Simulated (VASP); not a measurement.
Input:

```xyz
2
Lattice="0.0000 3.1655 3.1298 3.1270 0.0000 3.1298 3.1270 3.1655 0.0000" Properties=species:S:1:pos:R:3 pbc="T T T"
K      0.0000     0.0000     0.0000
Cl     3.1846     3.1655     3.1298
```

These are PBE GGA, VASP's PBE PAW potentials (set 64) (plane waves; VASP 6.6.1) values and carry that method's errors. Settings: 400 eV cut-off, 7×7×7 Γ-centred mesh, Gaussian smearing of 0.050 eV, potentials K_sv Cl.

Task: Give the stress tensor in GPa (positive for a compressed cell).

Result: 
```
1.16  0.00  0.00
0.00  0.60  0.00
0.00  0.00  1.03
```
The pressure is its mean diagonal, 0.93 GPa.

The compound is KCl in the rock salt structure. The cell was not relaxed at this level, atoms are displaced from their ideal sites.
